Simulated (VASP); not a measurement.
Calculation: PBE GGA, VASP's PBE PAW potentials (set 64) (plane waves; VASP).

VASP input:

### POSCAR
```
TaC
1.0
  0.0000000000   2.1984817734   2.1984817734
  2.1984817734   0.0000000000   2.1984817734
  2.1984817734   2.1984817734   0.0000000000
Ta C
1 1
direct
  0.0000000000   0.0000000000   0.0000000000
  0.5000000000   0.5000000000   0.5000000000
```

**INCAR**
```
ALGO  =  Normal
EDIFF  =  1E-7
EDIFFG  =  -0.01
ENCUT  =  600
GGA  =  PE
IBRION  =  2
ISIF  =  3
ISMEAR  =  1
LASPH  =  .TRUE.
LCHARG  =  .FALSE.
LMAXMIX  =  6
LREAL  =  .FALSE.
LWAVE  =  .FALSE.
NELM  =  100
NSW  =  40
PREC  =  Accurate
PSTRESS  =  200
SIGMA  =  0.1
SYSTEM  =  TaC
```

**KPOINTS**
```
Automatic mesh
0
Gamma
14 14 14
0 0 0
```

POTCAR, in this order: Ta_pv C (PBE.64 set). Program: vasp_std.

Output

OSZICAR:
```
       N       E                     dE             d eps       ncg     rms          rms(c)
DAV:   1     0.870795695830E+02    0.87080E+02   -0.89511E+03  2288   0.150E+03
DAV:   2    -0.219587124667E+02   -0.10904E+03   -0.10475E+03  2650   0.343E+02
DAV:   3    -0.255437019159E+02   -0.35850E+01   -0.34987E+01  2899   0.546E+01
DAV:   4    -0.255942474820E+02   -0.50546E-01   -0.50298E-01  2631   0.605E+00
DAV:   5    -0.255950218243E+02   -0.77434E-03   -0.77333E-03  2910   0.611E-01    0.272E+01
DAV:   6    -0.221974979243E+02    0.33975E+01   -0.15448E+01  2489   0.322E+01    0.107E+01
DAV:   7    -0.221507246354E+02    0.46773E-01   -0.29791E-01  2501   0.515E+00    0.637E+00
DAV:   8    -0.221271495685E+02    0.23575E-01   -0.56209E-02  2506   0.228E+00    0.382E-01
DAV:   9    -0.221260478736E+02    0.11017E-02   -0.96334E-03  2610   0.653E-01    0.181E-01
DAV:  10    -0.221258370353E+02    0.21084E-03   -0.14954E-03  2544   0.377E-01    0.291E-02
DAV:  11    -0.221258271701E+02    0.98652E-05   -0.46778E-05  2707   0.792E-02    0.176E-02
DAV:  12    -0.221258245060E+02    0.26642E-05   -0.78701E-06  2629   0.296E-02    0.714E-03
DAV:  13    -0.221258242583E+02    0.24763E-06   -0.22546E-07  2089   0.610E-03    0.762E-04
DAV:  14    -0.221258242618E+02   -0.34806E-08   -0.90394E-09  1246   0.110E-03
   1 F= -.19472942E+02 E0= -.19472806E+02  d E =-.194729E+02
```

**OUTCAR**
```
------------------------ aborting loop because EDIFF is reached ----------------------------------------
  FORCE on cell =-STRESS in cart. coord.  units (eV):
  Direction    XX          YY          ZZ          XY          YZ          ZX
  --------------------------------------------------------------------------------------
  Total        2.6579788      2.6579788      2.6579788      0.0000000      0.0000000      0.0000000
  in kB      200.3842044    200.3842044    200.3842044      0.0000000      0.0000000      0.0000000
  external PRESSURE =       0.3842044 kB  Pullay stress =     200.0000000 kB
  volume of cell :       21.25
      direct lattice vectors                 reciprocal lattice vectors
     0.000000000  2.198481773  2.198481773    -0.227429677  0.227429677  0.227429677
     2.198481773  0.000000000  2.198481773     0.227429677 -0.227429677  0.227429677
     2.198481773  2.198481773  0.000000000     0.227429677  0.227429677 -0.227429677
  FREE ENERGIE OF THE ION-ELECTRON SYSTEM (eV)
  ---------------------------------------------------
  free  energy   TOTEN  =       -22.1258242618 eV

  energy  without entropy=      -22.1254165396  energy(sigma->0) =      -22.12568835
  enthalpy is  TOTEN    =       -19.4729417474 eV   P V=        2.6528825144

 reached required accuracy - stopping structural energy minimisation
```
(Selected blocks of OUTCAR.)

OUTCAR:
```
 val. band max:        8.8778291205   @ k =  -0.2143   0.1429   0.0000

 cond. band min:       8.9305855181   @ k =   0.1429   0.0714   0.0000


 Fermi energy:         8.9041028657

 k-point     1 :       0.0000    0.0000    0.0000
  band No.  band energies     occupation
      1     -26.1371      2.00000
      2     -26.1371      2.00000
      3     -26.1371      2.00000
      4      -6.3016      2.00000
      5       7.3981      2.00000
      6       7.3981      2.00000
      7       7.3981      2.00000
      8       8.2863      2.00000
      9       8.2863      2.00000
     10       8.2863      2.00000
     11       9.5066     -0.00000

 k-point     2 :       0.0714    0.0000    0.0000
  band No.  band energies     occupation
      1     -26.1811      2.00000
      2     -26.1414      2.00000
      3     -26.1414      2.00000
      4      -6.1484      2.00000
      5       6.6381      2.00000
      6       7.0261      2.00000
      7       7.0261      2.00000
      8       7.9066      2.00000
      9       7.9066      2.00000
     10       8.7426      2.04474
     11      10.5600     -0.00000

 k-point     3 :       0.1429    0.0000    0.0000
  band No.  band energies     occupation
      1     -26.3026      2.00000
      2     -26.1534      2.00000
      3     -26.1534      2.00000
      4      -5.7056      2.00000
      5       5.3940      2.00000
      6       5.9592      2.00000
      7       5.9592      2.00000
      8       8.2152      2.00000
      9       8.2152      2.00000
     10       9.2252     -0.00005
     11      12.2043      0.00000

 k-point     4 :       0.2143    0.0000    0.0000
  band No.  band energies     occupation
      1     -26.4734      2.00000
      2     -26.1706      2.00000
      3     -26.1706      2.00000
      4      -5.0193      2.00000
      5       4.0705      2.00000
      6       4.9601      2.00000
      7       4.9601      2.00000
      8       8.8563      1.71504
      9       8.8563      1.71504
...
```

Unless said otherwise, spin-orbit coupling is left out, though it shifts the bands of the heavy elements here.

The compound is TaC in the rock salt structure. It was relaxed first under an external pressure of 20 GPa. The electron count is odd and the run is not spin-polarised, which forces a metal.
